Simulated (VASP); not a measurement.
Method: vdW-DF-cx, VASP's PBE PAW potentials (set 64) (plane waves; VASP).

VASP input:

File KPOINTS:
```
k-points along high-symmetry lines
15
Line-mode
Reciprocal
  0.000000   0.000000   0.000000 ! GAMMA
  0.500000  -0.500000   0.500000 ! H

  0.500000  -0.500000   0.500000 ! H
  0.000000   0.000000   0.500000 ! N

  0.000000   0.000000   0.500000 ! N
  0.000000   0.000000   0.000000 ! GAMMA

  0.000000   0.000000   0.000000 ! GAMMA
  0.250000   0.250000   0.250000 ! P

  0.250000   0.250000   0.250000 ! P
  0.500000  -0.500000   0.500000 ! H

  0.250000   0.250000   0.250000 ! P
  0.000000   0.000000   0.500000 ! N
```

**INCAR**
```
! general
SYSTEM   = W
PREC     = Accurate
ENCUT    = 520
LREAL    = F
LASPH    = T
ICHARG   = 11

! electronic loop
EDIFF    = 1E-7
NELM     = 100
ALGO     = Normal
LMAXMIX  = 6

! smearing
ISMEAR   = 0
SIGMA    = 0.05

! functional
GGA      = CX
LUSE_VDW = T
AGGAC    = 0.0

! output
LWAVE    = F
LCHARG   = F
LORBIT   = 11
```

File POSCAR:
```
W
1
   -1.5808390720     1.5808390720     1.5808390720
    1.5808390720    -1.5808390720     1.5808390720
    1.5808390720     1.5808390720    -1.5808390720
W
1
Direct
  0.0000000000   0.0000000000   0.0000000000
```

POTCAR, in this order: W_sv (PBE.64 set). Program: vasp_std. Read from the step before: CHGCAR.

The run wrote:

OUTCAR:
```
 ion  position               nearest neighbor table
   1  0.000  0.000  0.000-
  LATTYP: Found a body centered cubic cell.
 ALAT       =     3.1616781440
 Subroutine PRICEL returns:
 Original cell was already a primitive cell.
 Subroutine GETGRP returns: Found 48 space group operations
The static configuration has the point symmetry O_h .
The dynamic configuration has the point symmetry O_h .
 Subroutine INISYM returns: Found 48 space group operations
   k-points           NKPTS =     90   k-points in BZ     NKDIM =     90   number of bands    NBANDS=     11
   number of dos      NEDOS =    301   number of ions     NIONS =      1
   total plane-waves  NPLWV =   8000
   dimension x,y,z NGX =    20 NGY =   20 NGZ =   20
   dimension x,y,z NGXF=    40 NGYF=   40 NGZF=   40
   ions per type =               1
   PREC   = accura    normal or accurate (medium, high low for compatibility)
   ISTART =      0    job   : 0-new  1-cont  2-samecut
   ICHARG =     11    charge: 1-file 2-atom 10-const
   ISPIN  =      1    spin polarized calculation?
   LNONCOLLINEAR =      F non collinear calculations
   LSORBIT =      F    spin-orbit coupling
   INIWAV =      1    electr: 0-lowe 1-rand  2-diag
   ENCUT  =  520.0 eV  38.22 Ry    6.18 a.u.   5.09  5.09  5.09*2*pi/ulx,y,z
   NELM   =    100;   NELMIN=  2; NELMDL= -5     # of ELM steps
   EDIFF  = 0.1E-06   stopping-criterion for ELM
   LREAL  =      F    real-space projection
   NLSPLINE    = F    spline interpolate recip. space projectors
   LMAXMIX     =    6 max onsite mixed and CHGCAR
   VOSKOWN=      0    Vosko Wilk Nusair interpolation
   EDIFFG = 0.1E-05   stopping-criterion for IOM
   NSW    =      0    number of steps for IOM
   NBLOCK =      1;   KBLOCK =      1    inner block; outer block
   IBRION =     -1    ionic relax: 0-MD 1-quasi-New 2-CG
   NFREE  =      0    steps in history (QN), initial steepest desc. (CG)
   ISIF   =      2    stress and relaxation
   ISYM   =      2    0-nonsym 1-usesym 2-fastsym
   TEIN   =    0.0    initial temperature
   TEBEG  =    0.0;   TEEND  =   0.0 temperature during run
   SMASS  =  -3.00    Nose mass-parameter (am)
...
```

**OSZICAR**
```
       N       E                     dE             d eps       ncg     rms          rms(c)
DAV:   1     0.806801423812E+02    0.80680E+02   -0.80043E+03  1980   0.145E+03
DAV:   2    -0.920891820800E+01   -0.89889E+02   -0.86679E+02  2100   0.337E+02
DAV:   3    -0.108148074080E+02   -0.16059E+01   -0.15748E+01  2223   0.434E+01
DAV:   4    -0.108239720048E+02   -0.91646E-02   -0.91628E-02  2121   0.357E+00
DAV:   5    -0.108240504905E+02   -0.78486E-04   -0.78484E-04  2240   0.337E-01
DAV:   6    -0.108240519470E+02   -0.14565E-05   -0.14560E-05  2174   0.442E-02
DAV:   7    -0.108240519797E+02   -0.32713E-07   -0.33944E-07  2207   0.616E-03
   1 F= -.10824052E+02 E0= -.10823785E+02  d E =-.533125E-03
```

**OUTCAR**
```
 val. band max:       11.5561971988   @ k =   0.0000   0.0000   0.1786

 cond. band min:      11.6202931453   @ k =   0.0536   0.0536   0.4464



 k-point     1 :       0.0000    0.0000    0.0000
  band No.  band energies     occupation
      1     -62.8325      2.00000
      2     -26.3797      2.00000
      3     -26.3797      2.00000
      4     -26.3797      2.00000
      5       1.7003      2.00000
      6      10.0956      2.00000
      7      10.0956      2.00000
      8      10.0956      2.00000
      9      13.5936      0.00000
     10      13.5936      0.00000
     11      25.9200      0.00000

 k-point     2 :       0.0357   -0.0357    0.0357
  band No.  band energies     occupation
      1     -62.8291      2.00000
      2     -26.4041      2.00000
      3     -26.3907      2.00000
      4     -26.3907      2.00000
      5       1.8254      2.00000
      6      10.0822      2.00000
      7      10.0822      2.00000
      8      10.1527      2.00000
      9      13.3985      0.00000
     10      13.6595      0.00000
     11      26.1326      0.00000

 k-point     3 :       0.0714   -0.0714    0.0714
  band No.  band energies     occupation
      1     -62.8192      2.00000
      2     -26.4740      2.00000
      3     -26.4234      2.00000
      4     -26.4234      2.00000
      5       2.1922      2.00000
      6      10.0534      2.00000
      7      10.0534      2.00000
      8      10.3230      2.00000
      9      12.8619      0.00000
     10      13.8489      0.00000
     11      26.7161      0.00000

 k-point     4 :       0.1071   -0.1071    0.1071
  band No.  band energies     occupation
      1     -62.8034      2.00000
      2     -26.5797      2.00000
      3     -26.4762      2.00000
      4     -26.4762      2.00000
      5       2.7761      2.00000
      6      10.0380      2.00000
      7      10.0380      2.00000
      8      10.6037      2.00000
      9      12.0932      0.00000
     10      14.1334      0.00000
...
```

The density is held fixed in this step, so its total energy and stress have no physical meaning. Unless said otherwise, spin-orbit coupling is left out, though it shifts the bands of the heavy elements here.

The crystal is W in the bcc structure. It was relaxed first. It is a metal: the "val. band max" and "cond. band min" in the output are only the highest filled and lowest empty levels at the sampled k-points, and the space between them is no band gap.
